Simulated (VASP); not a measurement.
# Ag4S in VASP: single point with PBE

Aim: the single point of Ag4S with PBE.

Everything below comes from runs of VASP 6.6.1. Logs are shortened: lines on timing, memory, paths and dates and some standing lists are left out, and cuts for length are marked.

## (1) Starting point

The cell holds a slab with vacuum, 5 atoms: a = 2.892 Å, b = 2.892 Å, c = 27.187 Å, α = 90.00°, β = 90.00°, γ = 60.00°.

The cell was built by a generator and needn't be a form met in nature.

## (2) Single point, PBE

File INCAR:

```
PREC = Accurate
ENCUT = 520
EDIFF = 1E-7
ISMEAR = -1
SIGMA = 0.1
LREAL = False
LASPH = True
NELM = 100
ALGO = Normal
ISIF = 2
LWAVE = False
LCHARG = False
LDIPOL = True
IDIPOL = 3
DIPOL = 0.5 0.5 0.505
GGA = PE
NBANDS = 33
```

File KPOINTS:

```
regular mesh
0
Gamma
  12 12 1
```

File POSCAR:

```
Ag4S
1.0
    2.8920667351      0.0000000000      0.0000000000
    1.4460333675      2.5046032620      0.0000000000
    0.0000000000      0.0000000000     27.1867308426
Ag S
4 1
Direct
    0.0000000000      0.0000000000      0.3310438483
    0.3333333333      0.3333333333      0.4179010219
    0.6666666667      0.6666666667      0.5062847280
    0.0000000000      0.0000000000      0.5946362780
    0.3333333333      0.3333333333      0.6744265245
```

Potentials or basis: VASP PAW PBE potentials, release 64 (Ag, S).

Started as:

```bash
cat potpaw_PBE.64/Ag/POTCAR potpaw_PBE.64/S/POTCAR > POTCAR
mpirun -np 1 vasp_std > vasp.out
```

OUTCAR:

```text
PREC = Accurate
   ENCUT = 520
   EDIFF = 1E-7
   ISMEAR = -1
   LREAL = False
   LASPH = True
   NELM = 100
   ISIF = 2
   GGA = PE

 ion  position               nearest neighbor table
   1  0.000  0.000  0.331-   2 2.89   2 2.89   2 2.89
   2  0.333  0.333  0.418-   1 2.89   1 2.89   1 2.89   3 2.93   3 2.93   3 2.93
   3  0.667  0.667  0.506-   4 2.93   4 2.93   4 2.93   2 2.93   2 2.93   2 2.93
   4  0.000  0.000  0.595-   5 2.74   5 2.74   5 2.74   3 2.93   3 2.93   3 2.93
   5  0.333  0.333  0.674-   4 2.74   4 2.74   4 2.74

  LATTYP: Found a hexagonal cell.
 ALAT       =     2.8920667350
 C/A-ratio  =     9.4004507272

  Lattice vectors:

 A1 = (  -1.4460333675,  -2.5046032620,   0.0000000000)
 A2 = (   2.8920667351,   0.0000000000,   0.0000000000)
 A3 = (   0.0000000000,   0.0000000000,  27.1867308426)

Analysis of symmetry for initial positions (statically):
=====================================================================
 Subroutine PRICEL returns:
 Original cell was already a primitive cell.

 Routine SETGRP: Setting up the symmetry group for a
 hexagonal supercell.

 Subroutine GETGRP returns: Found  6 space group operations
 (whereof  6 operations were pure point group operations)
 out of a pool of 24 trial point group operations.

The static configuration has the point symmetry C_3v.

Analysis of symmetry for dynamics (positions and initial velocities):
=====================================================================
 Subroutine PRICEL returns:
 Original cell was already a primitive cell.

 Routine SETGRP: Setting up the symmetry group for a
 hexagonal supercell.

 Subroutine GETGRP returns: Found  6 space group operations
 (whereof  6 operations were pure point group operations)
 out of a pool of 24 trial point group operations.

The dynamic configuration has the point symmetry C_3v.

 Subroutine INISYM returns: Found  6 space group operations
 (whereof  6 operations are pure point group operations),
 and found     1 'primitive' translations

----------------------------------------------------------------------------------------

                                     Primitive cell

  volume of cell :     196.9265

  direct lattice vectors                    reciprocal lattice vectors
     2.892066735  0.000000000  0.000000000     0.345773487 -0.199632416  0.000000000
     1.446033368  2.504603262  0.000000000     0.000000000  0.399264832  0.000000000
     0.000000000  0.000000000 27.186730843     0.000000000  0.000000000  0.036782650

  length of vectors
     2.892066735  2.892066735 27.186730843     0.399264832  0.399264832  0.036782650

  position of ions in fractional coordinates (direct lattice)
     0.000000000  0.000000000  0.331043848
     0.333333333  0.333333333  0.417901022
     0.666666667  0.666666667  0.506284728
     0.000000000  0.000000000  0.594636278
     0.333333333  0.333333333  0.674426524

  ion indices of the primitive-cell ions
   primitive index   ion index
                 1           1
                 2           2
                 3           3
                 4           4
                 5           5

----------------------------------------------------------------------------------------

 KPOINTS: regular mesh

Automatic generation of k-mesh.
 Grid dimensions read from file:
 generate k-points for:   12   12    1

 Generating k-lattice:

  Cartesian coordinates                     Fractional coordinates (reciprocal lattice)
     0.028814457 -0.016636035  0.000000000     0.083333333  0.000000000  0.000000000
     0.000000000  0.033272069  0.000000000     0.000000000  0.083333333  0.000000000
     0.000000000  0.000000000  0.036782650     0.000000000  0.000000000  1.000000000

  Length of vectors
     0.033272069  0.033272069  0.036782650

  Shift w.r.t. Gamma in fractional coordinates (k-lattice)
     0.000000000  0.000000000  0.000000000

 Subroutine IBZKPT returns following result:
 ===========================================

 Found     19 irreducible k-points:

 Following reciprocal coordinates:
            Coordinates               Weight
  0.000000  0.000000  0.000000      1.000000
  0.083333  0.000000  0.000000      6.000000
  0.166667 -0.000000  0.000000      6.000000
  0.250000  0.000000  0.000000      6.000000
  0.333333  0.000000  0.000000      6.000000
  0.416667  0.000000  0.000000      6.000000
[... 11 lines left out ...]
 -0.416667  0.250000  0.000000     12.000000
 -0.333333  0.333333  0.000000      2.000000
   k-points           NKPTS =     19   k-points in BZ     NKDIM =     19   number of bands    NBANDS=     33
   number of dos      NEDOS =    301   number of ions     NIONS =      5
   total plane-waves  NPLWV = 120960
   dimension x,y,z NGX =    24 NGY =   24 NGZ =  210
   dimension x,y,z NGXF=    48 NGYF=   48 NGZF=  420
   ions per type =               4   1
   NGX,Y,Z   is equivalent  to a cutoff of  13.80, 13.80, 12.84 a.u.
   NGXF,Y,Z  is equivalent  to a cutoff of  27.59, 27.59, 25.68 a.u.
 SYSTEM =  unknown system
   PREC   = accura    normal or accurate (medium, high low for compatibility)
   ISTART =      0    job   : 0-new  1-cont  2-samecut
   ICHARG =      2    charge: 1-file 2-atom 10-const
   ISPIN  =      1    spin polarized calculation?
   LNONCOLLINEAR =      F non collinear calculations
   LSORBIT =      F    spin-orbit coupling
   LASPH  =      T    aspherical Exc in radial PAW
   ENCUT  =  520.0 eV  38.22 Ry    6.18 a.u.   5.38  5.38 50.55*2*pi/ulx,y,z
   NELM   =    100;   NELMIN=  2; NELMDL= -5     # of ELM steps
   EDIFF  = 0.1E-06   stopping-criterion for ELM
   LREAL  =      F    real-space projection
   EDIFFG = 0.1E-05   stopping-criterion for IOM
   NSW    =      0    number of steps for IOM
   IBRION =     -1    ionic relax: 0-MD 1-quasi-New 2-CG
   NFREE  =      0    steps in history (QN), initial steepest desc. (CG)
   ISIF   =      2    stress and relaxation
   ISYM   =      2    0-nonsym 1-usesym 2-fastsym
   POTIM  = 0.5000    time-step for ionic-motion
   TEBEG  =    0.0;   TEEND  =   0.0 temperature during run
   PSTRESS=    0.0 pullay stress
   NELECT =      50.0000    total number of electrons
   NUPDOWN=      -1.0000    fix difference up-down
   EMIN   =  10.00;   EMAX   =-10.00  energy-range for DOS
   EFERMI =   0.00;   METHOD = LEGACY
   ISMEAR =    -1;   SIGMA  =   0.10  broadening in eV -4-tet -1-fermi 0-gaus
   EFERMI_NEDOS =   21; number of points for ismear=-14 and -15
   IALGO  =     38    algorithm
   IMIX   =      4    mixing-type and parameters
     AMIX     =   0.40;   BMIX     =  1.00
     AMIX_MAG =   1.60;   BMIX_MAG =  1.00
  volume/ion in A,a.u.               =      39.39       265.79
  Fermi-wavevector in a.u.,A,eV,Ry     =   1.036645  1.958975 14.621270  1.074633
  Thomas-Fermi vector in A             =   2.171046
   LORBIT       =      0    0 simple, 1 ext, 2 COOP (PROOUT), +10 PAW based schemes
   GGA     = PE    functional components
[... 5 lines left out ...]
 non-spin polarized calculation
  energy-cutoff  :      520.00
  volume of cell :      196.93
 maximum number of plane-waves:      5363
 NGX is ok and might be reduce to    24
   NGX = 11   NGY = 11   NGZ =101

 dipolmoment           0.000000      0.000000     -0.103683 electrons x Angstroem

 number of electron      49.9999998 magnetization

 dipolmoment           0.000000      0.000000      0.048632 electrons x Angstroem

 Free energy of the ion-electron system (eV)
  ---------------------------------------------------
  ext. energy  EPLUGINS =         0.00000000
  ---------------------------------------------------
  free energy    TOTEN  =       -13.73736853 eV

  energy without entropy =      -13.65850467  energy(sigma->0) =      -13.69793660

 E-fermi :   0.6049     XC(G=0):  -5.7110

 val. band max:        0.5714240920   @ k =   0.4167   0.0000   0.0000
 cond. band min:       0.6346014178   @ k =   0.0833   0.0000   0.0000
 fundamental gap:      0.0631773258
 Fermi energy:         0.6049081211

 k-point     1 :       0.0000    0.0000    0.0000
  band No.  band energies     occupation
      1     -13.9295      2.00000
      2      -6.7005      2.00000
      3      -6.0156      2.00000
      4      -5.6515      2.00000
      5      -5.4727      2.00000
      6      -4.2406      2.00000
[... 25 lines left out ...]
     32       6.2881      0.00000
     33       6.8498      0.00000

 k-point     2 :       0.0833    0.0000    0.0000
  band No.  band energies     occupation
      1     -13.8047      2.00000
      2      -6.5128      2.00000
      3      -5.8408      2.00000
      4      -5.5210      2.00000
      5      -5.3297      2.00000
      6      -4.2832      2.00000
[... 25 lines left out ...]
     32       6.4408      0.00000
     33       7.0074      0.00000

 k-point     3 :       0.1667   -0.0000    0.0000
  band No.  band energies     occupation
      1     -13.4385      2.00000
      2      -6.0056      2.00000
      3      -5.4066      2.00000
      4      -5.2194      2.00000
      5      -4.9926      2.00000
      6      -4.4895      2.00000
[... 25 lines left out ...]
     32       6.8907      0.00000
     33       7.4815      0.00000

 k-point     4 :       0.2500    0.0000    0.0000
  band No.  band energies     occupation
      1     -12.8603      2.00000
      2      -5.4732      2.00000
      3      -5.1876      2.00000
      4      -5.0697      2.00000
      5      -4.8695      2.00000
      6      -4.7137      2.00000
[... 493 lines left out ...]
     32       7.6043      0.00000
     33       8.0196      0.00000

 k-point    18 :      -0.4167    0.2500    0.0000
  band No.  band energies     occupation
      1     -10.8071      2.00000
      2      -5.1879      2.00000
      3      -4.9876      2.00000
      4      -4.9118      2.00000
      5      -4.7851      2.00000
      6      -4.7111      2.00000
[... 25 lines left out ...]
     32       6.8171      0.00000
     33       7.5810      0.00000

 k-point    19 :      -0.3333    0.3333    0.0000
  band No.  band energies     occupation
      1     -10.6469      2.00000
      2      -4.9585      2.00000
      3      -4.9245      2.00000
      4      -4.8694      2.00000
      5      -4.7565      2.00000
      6      -4.6350      2.00000
[... 25 lines left out ...]
     32       6.6774      0.00000
     33       7.2845      0.00000

------------------------ aborting loop because EDIFF is reached ----------------------------------------

 vacuum level on the upper side and lower side of the slab       (xc-potential included)         0.575        -0.610

  FORCE on cell =-STRESS in cart. coord.  units (eV):
  Direction    XX          YY          ZZ          XY          YZ          ZX
  --------------------------------------------------------------------------------------
  -------------------------------------------------------------------------------------
  Total        0.9938304      0.9938304      0.3306882     -0.0000000     -0.0000000      0.0000000
  in kB        8.0857182      8.0857182      2.6904503     -0.0000000     -0.0000000      0.0000000
  external PRESSURE =       6.2872956 kB  Pullay stress =       0.0000000 kB

 VOLUME and BASIS-vectors are now :
 -----------------------------------------------------------------------------
  energy-cutoff  :      520.00
  volume of cell :      196.93
      direct lattice vectors                 reciprocal lattice vectors
     2.892066735  0.000000000  0.000000000     0.345773487 -0.199632416  0.000000000
     1.446033368  2.504603262  0.000000000     0.000000000  0.399264832  0.000000000
     0.000000000  0.000000000 27.186730843     0.000000000  0.000000000  0.036782650

 POSITION                                       TOTAL-FORCE (eV/Angst)
 -----------------------------------------------------------------------------------
      0.00000      0.00000      9.00000         0.000000      0.000000     -0.128495
      1.44603      0.83487     11.36136         0.000000     -0.000000      0.108078
      2.89207      1.66974     13.76423         0.000000     -0.000000      0.008460
      0.00000      0.00000     16.16622        -0.000000      0.000000      0.016356
      1.44603      0.83487     18.33545        -0.000000      0.000000     -0.004399
 -----------------------------------------------------------------------------------
    total drift:                                0.000000      0.000000      0.000108

  FREE ENERGIE OF THE ION-ELECTRON SYSTEM (eV)
  ---------------------------------------------------
  free  energy   TOTEN  =       -13.7373685278 eV

  energy  without entropy=      -13.6585046664  energy(sigma->0) =      -13.69793660

 vacuum level on the upper side and lower side of the slab         6.252         5.038
```

Wall time 2.6 min (1 thread of AMD EPYC 9R45 (Zen 5), shared host); peak memory 0.35 GiB.

What came out:

| Property | Result |
| --- | --- |
| Free energy | -13.7374 eV |
| Largest force | 0.128 eV/Å |
| Band gap on the k mesh | none (metal or under the smearing width) |

Forces in eV/Å, atoms in the order of the input:
```
Ag   0.000  0.000 -0.128
Ag   0.000  0.000  0.108
Ag   0.000  0.000  0.008
Ag   0.000  0.000  0.016
S    0.000  0.000 -0.004
```

Levels at points of the mesh, in eV from the Fermi level:
| k point | band 21 | band 22 | band 23 | band 24 | band 25 | band 26 | band 27 | band 28 | band 29 | band 30 |
| --- | --- | --- | --- | --- | --- | --- | --- | --- | --- | --- |
| (0.00, 0.00, 0.00) | -3.34 | -3.34 | -3.05 | -3.05 | -2.65 | -0.31 | 2.30 | 2.30 | 3.20 | 4.26 |
| (0.50, 0.00, 0.00) | -2.81 | -2.68 | -1.41 | 0.30 | 0.49 | 1.09 | 1.58 | 2.27 | 4.14 | 4.88 |
